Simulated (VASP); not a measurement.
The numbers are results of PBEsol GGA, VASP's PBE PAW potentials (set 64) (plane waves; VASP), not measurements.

Input for VASP

### KPOINTS
```
k-points along high-symmetry lines
10
Line-mode
Reciprocal
  0.000000   0.000000   0.000000 ! GAMMA
  0.500000   0.000000   0.000000 ! M

  0.500000   0.000000   0.000000 ! M
  0.333333   0.333333   0.000000 ! K

  0.333333   0.333333   0.000000 ! K
  0.000000   0.000000   0.000000 ! GAMMA

  0.000000   0.000000   0.000000 ! GAMMA
  0.000000   0.000000   0.500000 ! A

  0.000000   0.000000   0.500000 ! A
  0.500000   0.000000   0.500000 ! L

  0.500000   0.000000   0.500000 ! L
  0.333333   0.333333   0.500000 ! H

  0.333333   0.333333   0.500000 ! H
  0.000000   0.000000   0.500000 ! A

  0.500000   0.000000   0.500000 ! L
  0.500000   0.000000   0.000000 ! M

  0.333333   0.333333   0.500000 ! H
  0.333333   0.333333   0.000000 ! K
```

POSCAR:
```
MoSeS
1
    3.2000224352     0.0000000000     0.0000000000
   -1.6000112176     2.7713007049     0.0000000000
    0.0000000000    -0.0000000000    16.4132367553
Mo Se S
2 2 2
Direct
  0.3333330000   0.6666670000   0.1090609008
  0.6666670000   0.3333330000   0.4928003450
  0.3333330000   0.6666670000   0.5958151467
  0.3333330000   0.6666670000   0.3896626431
  0.6666670000   0.3333330000   0.0153436616
  0.6666670000   0.3333330000   0.2029173027
```

### INCAR
```
! general
SYSTEM =MoSeS
PREC   =Accurate
ENCUT  =400
LREAL  =.FALSE.
LASPH  =.TRUE.
ICHARG =11

! electronic loop
EDIFF  =1E-7
NELM   =100
ALGO   =Normal
LMAXMIX=4

! smearing
ISMEAR =0
SIGMA  =0.05

! functional
GGA    =PS

! output
LWAVE  =.FALSE.
LCHARG =.FALSE.
LORBIT =11
```

POTCAR, in this order: Mo_sv Se S (PBE.64 set). Program: vasp_std. Read from the step before: CHGCAR.

Output of the run:

**OSZICAR**
```
       N       E                     dE             d eps       ncg     rms          rms(c)
DAV:   1     0.367876089317E+03    0.36788E+03   -0.26149E+04  6884   0.124E+03
DAV:   2    -0.227264478941E+02   -0.39060E+03   -0.38203E+03  7023   0.336E+02
DAV:   3    -0.433785648680E+02   -0.20652E+02   -0.20277E+02  6909   0.672E+01
DAV:   4    -0.440743574964E+02   -0.69579E+00   -0.69278E+00  7595   0.116E+01
DAV:   5    -0.440895178176E+02   -0.15160E-01   -0.15147E-01  7213   0.168E+00
DAV:   6    -0.440899893744E+02   -0.47156E-03   -0.47135E-03  7787   0.258E-01
DAV:   7    -0.440899989779E+02   -0.96034E-05   -0.96016E-05  7287   0.338E-02
DAV:   8    -0.440899994024E+02   -0.42454E-06   -0.42440E-06  7527   0.531E-03
DAV:   9    -0.440899994192E+02   -0.16746E-07   -0.16819E-07  4823   0.921E-04
   1 F= -.44089999E+02 E0= -.44089999E+02  d E =-.773564E-32
```

OUTCAR:
```
 val. band max:        4.0412226703   @ k =   0.3333   0.3333   0.0000

 cond. band min:       4.9612398969   @ k =   0.3333   0.3333   0.5000



 k-point     1 :       0.0000    0.0000    0.0000
  band No.  band energies     occupation
      1     -57.3458      2.00000
      2     -56.5890      2.00000
      3     -31.5199      2.00000
      4     -31.3301      2.00000
      5     -31.3301      2.00000
      6     -30.8527      2.00000
      7     -30.5535      2.00000
      8     -30.5535      2.00000
      9     -10.7215      2.00000
     10     -10.5171      2.00000
     11      -9.5742      2.00000
     12      -9.2441      2.00000
     13      -2.4075      2.00000
     14      -1.6148      2.00000
     15       0.6713      2.00000
     16       0.6713      2.00000
     17       1.2014      2.00000
     18       1.8043      2.00000
     19       1.8044      2.00000
     20       2.0377      2.00000
     21       2.0377      2.00000
     22       2.3700      2.00000
     23       3.1011      2.00000
     24       3.1011      2.00000
     25       3.2895      2.00000
     26       4.0281      2.00000
     27       6.1418      0.00000
     28       6.1419      0.00000
     29       6.4579      0.00000
     30       6.4587      0.00000
     31       7.2250      0.00000

 k-point     2 :       0.0556    0.0000    0.0000
  band No.  band energies     occupation
      1     -57.3447      2.00000
      2     -56.5879      2.00000
      3     -31.5175      2.00000
      4     -31.3411      2.00000
      5     -31.3325      2.00000
      6     -30.8502      2.00000
      7     -30.5643      2.00000
      8     -30.5559      2.00000
      9     -10.6753      2.00000
     10     -10.4692      2.00000
     11      -9.5467      2.00000
     12      -9.2257      2.00000
     13      -2.3551      2.00000
     14      -1.5575      2.00000
     15       0.5679      2.00000
     16       0.7191      2.00000
     17       1.0649      2.00000
     18       1.7301      2.00000
...
```

The density is held fixed in this step, so its total energy and stress have no physical meaning. The cell holds some vacuum, narrowed when c shrank from 22.18 to 16.41 Å before this step, so the two faces of the sheet aren't well separated, and values per volume refer to the whole cell.

The sheet is a bilayer of one MoS2 layer on one MoSe2 layer, not a mixed (Janus) MoSSe layer, built from a database entry that may be metastable or hypothetical.
